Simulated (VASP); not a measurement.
# KNd2Sb3 (Cmmm) in VASP: single point with PBE

Aim: the single point of KNd2Sb3 with PBE.

Program: VASP 6.6.1. These are calculated values, not measurements. Logs are shortened: lines on timing, memory, paths and dates and some standing lists are left out, and cuts for length are marked.

## 1. The cell of the first run

Symmetry: Cmmm, No. 65, orthorhombic system. The conventional cell has a = 6.398 Å, b = 11.888 Å, c = 6.456 Å, α = 90.00°, β = 90.00°, γ = 90.00°. K (site symmetry mmm) has 2 Sb at 3.23 Å and 4 Nd at 3.38 Å within 4.2 Å. Within 4.2 Å of Nd (site symmetry 2/m) lie 2 Nd at 3.20 Å and 2 Sb at 3.23 Å and 2 K at 3.38 Å. Sb (site symmetry 2/m) has 4 Sb at 3.20 to 3.38 Å and 2 Nd at 3.23 Å within 4.2 Å. Within 4.2 Å of Sb (site symmetry mmm) lie 2 K at 3.23 Å and 4 Sb at 3.38 Å.

The cell was built from a structure type or drawn by symmetry, and may not be a known phase.

## 2. Single point, PBE

File INCAR:

```
SYSTEM = KNd2Sb3
PREC     = Accurate       ! precision mode
ENCUT    = 500            ! plane-wave cutoff, eV
EDIFF    = 1E-6           ! SCF threshold, eV
ISMEAR   = 0              ! smearing method
SIGMA    = 0.2            ! smearing width, eV
LREAL    = .FALSE.        ! projectors in reciprocal space
LASPH    = .TRUE.         ! aspherical terms in the spheres
NELM     = 200            ! most SCF steps
ALGO     = Normal         ! electronic algorithm
ISIF     = 2              ! what is computed and relaxed
LWAVE    = .FALSE.        ! write WAVECAR
LCHARG   = .FALSE.        ! write CHGCAR
GGA      = PE             ! functional
NBANDS   = 32             ! bands
GGA_COMPAT= .FALSE.      
LMAXMIX  = 6              ! l up to which the mixer works
```

File KPOINTS:

```
Automatic mesh
0
G
  3 3 3
  0 0 0
```

File POSCAR:

```
KNd2Sb3
1.0
    3.1988231960     -5.9441445920      0.0000000000
    3.1988231960      5.9441445920      0.0000000000
    0.0000000000      0.0000000000      6.4560365062
K Nd Sb
1 2 3
Direct
    0.5000000000      0.5000000000      0.0000000000
    0.0000000000      0.5000000000      0.0000000000
    0.5000000000      0.0000000000      0.0000000000
    0.0000000000      0.5000000000      0.5000000000
    0.5000000000      0.0000000000      0.5000000000
    0.5000000000      0.5000000000      0.5000000000
```

Potentials or basis: VASP PAW PBE potentials, release 64 (K_sv, Nd_3, Sb), 4f in core.

On the command line:

```sh
$ cat potpaw_PBE.64/K_sv/POTCAR potpaw_PBE.64/Nd_3/POTCAR potpaw_PBE.64/Sb/POTCAR > POTCAR
$ mpirun -np 1 vasp_std > vasp.out
```

OUTCAR:

```text
SYSTEM = KNd2Sb3
   PREC = Accurate
   ENCUT = 500
   EDIFF = 1E-6
   ISMEAR = 0
   LREAL = .FALSE.
   LASPH = .TRUE.
   NELM = 200
   ISIF = 2
   GGA = PE

 ion  position               nearest neighbor table
   1  0.500  0.500  0.000-   6 3.23   6 3.23   2 3.38   3 3.38   3 3.38   2 3.38
   2  0.000  0.500  0.000-   3 3.20   3 3.20   4 3.23   4 3.23   1 3.38   1 3.38
   3  0.500  0.000  0.000-   2 3.20   2 3.20   5 3.23   5 3.23   1 3.38   1 3.38
   4  0.000  0.500  0.500-   5 3.20   5 3.20   2 3.23   2 3.23   6 3.38   6 3.38
   5  0.500  0.000  0.500-   4 3.20   4 3.20   3 3.23   3 3.23   6 3.38   6 3.38
   6  0.500  0.500  0.500-   1 3.23   1 3.23   5 3.38   4 3.38   5 3.38   4 3.38

  LATTYP: Found a base centered orthorhombic cell.
 ALAT       =     6.3976463920
 B/A-ratio  =     1.8582285509
 C/A-ratio  =     1.0091268117

  Lattice vectors:

 A1 = (   3.1988231960,  -5.9441445920,   0.0000000000)
 A2 = (   3.1988231960,   5.9441445920,   0.0000000000)
 A3 = (   0.0000000000,   0.0000000000,   6.4560365062)

Analysis of symmetry for initial positions (statically):
=====================================================================
 Subroutine PRICEL returns:
 Original cell was already a primitive cell.

 Routine SETGRP: Setting up the symmetry group for a
 base centered orthorhombic supercell.

 Subroutine GETGRP returns: Found  8 space group operations
 (whereof  8 operations were pure point group operations)
 out of a pool of  8 trial point group operations.

The static configuration has the point symmetry D_2h.

Analysis of symmetry for dynamics (positions and initial velocities):
=====================================================================
 Subroutine PRICEL returns:
 Original cell was already a primitive cell.

 Routine SETGRP: Setting up the symmetry group for a
 base centered orthorhombic supercell.

 Subroutine GETGRP returns: Found  8 space group operations
 (whereof  8 operations were pure point group operations)
 out of a pool of  8 trial point group operations.

The dynamic configuration has the point symmetry D_2h.

 Subroutine INISYM returns: Found  8 space group operations
 (whereof  8 operations are pure point group operations),
 and found     1 'primitive' translations

----------------------------------------------------------------------------------------

                                     Primitive cell

  volume of cell :     245.5136
[... 82 lines left out ...]
   EDIFFG = 0.1E-04   stopping-criterion for IOM
   NSW    =      0    number of steps for IOM
   IBRION =     -1    ionic relax: 0-MD 1-quasi-New 2-CG
   NFREE  =      0    steps in history (QN), initial steepest desc. (CG)
   ISIF   =      2    stress and relaxation
   ISYM   =      2    0-nonsym 1-usesym 2-fastsym
   POTIM  = 0.5000    time-step for ionic-motion
   TEBEG  =    0.0;   TEEND  =   0.0 temperature during run
   PSTRESS=    0.0 pullay stress
   NELECT =      46.0000    total number of electrons
   NUPDOWN=      -1.0000    fix difference up-down
   EMIN   =  10.00;   EMAX   =-10.00  energy-range for DOS
   EFERMI =   0.00;   METHOD = LEGACY
   ISMEAR =     0;   SIGMA  =   0.20  broadening in eV -4-tet -1-fermi 0-gaus
   EFERMI_NEDOS =   21; number of points for ismear=-14 and -15
   IALGO  =     38    algorithm
   IMIX   =      4    mixing-type and parameters
     AMIX     =   0.40;   BMIX     =  1.00
     AMIX_MAG =   1.60;   BMIX_MAG =  1.00
  volume/ion in A,a.u.               =      40.92       276.13
  Fermi-wavevector in a.u.,A,eV,Ry     =   0.936776  1.770249 11.939773  0.877549
  Thomas-Fermi vector in A             =   2.063819
   LORBIT       =      0    0 simple, 1 ext, 2 COOP (PROOUT), +10 PAW based schemes
   GGA     = PE    functional components
   LHFCALC =     F    Hartree Fock is set to
   AEXX    =    0.0000 exact exchange contribution
   IVDW    =     0    specifies the selected vdW correction
   LEPSILON=     F    determine dielectric tensor
   LRPA    =     F    only Hartree local field effects (RPA)
 non-spin polarized calculation
 Gauss-broadening in eV      SIGMA  =   0.20
  energy-cutoff  :      500.00
  volume of cell :      245.51
 maximum number of plane-waves:      6240
 NGX is ok and might be reduce to    50
   NGX = 25   NGY = 25   NGZ = 23

 number of electron      45.9999999 magnetization

 Free energy of the ion-electron system (eV)
  ---------------------------------------------------
  ext. energy  EPLUGINS =         0.00000000
  ---------------------------------------------------
  free energy    TOTEN  =       -20.55499639 eV

  energy without entropy =      -20.43841896  energy(sigma->0) =      -20.49670768

 E-fermi :   3.1764     XC(G=0):  -8.1555

 val. band max:        3.1354865643   @ k =  -0.3333   0.3333   0.3333
 cond. band min:       3.1780333067   @ k =  -0.3333   0.3333   0.0000
 fundamental gap:      0.0425467424
 Fermi energy:         3.1764240674

 k-point     1 :       0.0000    0.0000    0.0000
  band No.  band energies     occupation
      1     -35.4028      2.00000
      2     -35.2175      2.00000
      3     -28.1771      2.00000
      4     -17.2087      2.00000
      5     -16.7608      2.00000
      6     -16.5385      2.00000
[... 269 lines left out ...]
     31       5.6794      0.00000
     32       6.1761      0.00000

------------------------ aborting loop because EDIFF is reached ----------------------------------------

  FORCE on cell =-STRESS in cart. coord.  units (eV):
  Direction    XX          YY          ZZ          XY          YZ          ZX
  --------------------------------------------------------------------------------------
  -------------------------------------------------------------------------------------
  Total        0.7343215     -0.2473209      0.4722737      0.0000000      0.0000000      0.0000000
  in kB        4.7920492     -1.6139711      3.0819725      0.0000000      0.0000000      0.0000000
  external PRESSURE =       2.0866835 kB  Pullay stress =       0.0000000 kB

 VOLUME and BASIS-vectors are now :
 -----------------------------------------------------------------------------
  energy-cutoff  :      500.00
  volume of cell :      245.51
      direct lattice vectors                 reciprocal lattice vectors
     3.198823196 -5.944144592  0.000000000     0.156307482 -0.084116393  0.000000000
     3.198823196  5.944144592  0.000000000     0.156307482  0.084116393  0.000000000
     0.000000000  0.000000000  6.456036506     0.000000000  0.000000000  0.154893796

 POSITION                                       TOTAL-FORCE (eV/Angst)
 -----------------------------------------------------------------------------------
      3.19882      0.00000      0.00000         0.000000      0.000000      0.000000
      1.59941      2.97207      0.00000        -0.000000      0.000000      0.000000
      1.59941     -2.97207      0.00000         0.000000      0.000000      0.000000
      1.59941      2.97207      3.22802        -0.000000      0.000000      0.000000
      1.59941     -2.97207      3.22802        -0.000000      0.000000      0.000000
      3.19882      0.00000      3.22802        -0.000000     -0.000000      0.000000
 -----------------------------------------------------------------------------------
    total drift:                                0.000000      0.000000     -0.000000

  FREE ENERGIE OF THE ION-ELECTRON SYSTEM (eV)
  ---------------------------------------------------
  free  energy   TOTEN  =       -20.5549963917 eV

  energy  without entropy=      -20.4384189645  energy(sigma->0) =      -20.49670768
```

stdout:

```text
POSCAR found type information on POSCAR K NdSb
 POSCAR found :  3 types and       6 ions
 scaLAPACK will be used
 LDA part: xc-table for (Slater+PW92), standard interpolation
 POSCAR, INCAR and KPOINTS ok, starting setup
 FFT: planning ... GRIDC
 FFT: planning ... GRID_SOFT
 FFT: planning ... GRID
 WAVECAR not read
 entering main loop
```

It took 75 s on 1 thread of Intel Xeon 6975P-C (Granite Rapids), shared host; peak memory 0.36 GiB.

What came out:

```
Free energy            : -20.5550 eV
Pressure               : 0.2 GPa
Band gap on the k mesh : zero (bands 23 and 24 overlap by 0.37 eV)
```

Levels at points of the mesh, in eV from the Fermi level:
| k point | band 21 | band 22 | band 23 | band 24 | band 25 | band 26 |
| --- | --- | --- | --- | --- | --- | --- |
| (0.00, 0.00, 0.00) | -0.98 | -0.91 | -0.42 | -0.15 | -0.05 | 0.23 |

Caveat: the k points lie up to 0.37 Å⁻¹ apart; spin-orbit coupling is left out, which moves the levels of the heavy elements; the 4f electrons are frozen in the core, so they carry no moment and show no levels. Spin polarisation is off, so any magnetic state and its effect on volume and gap are missing.
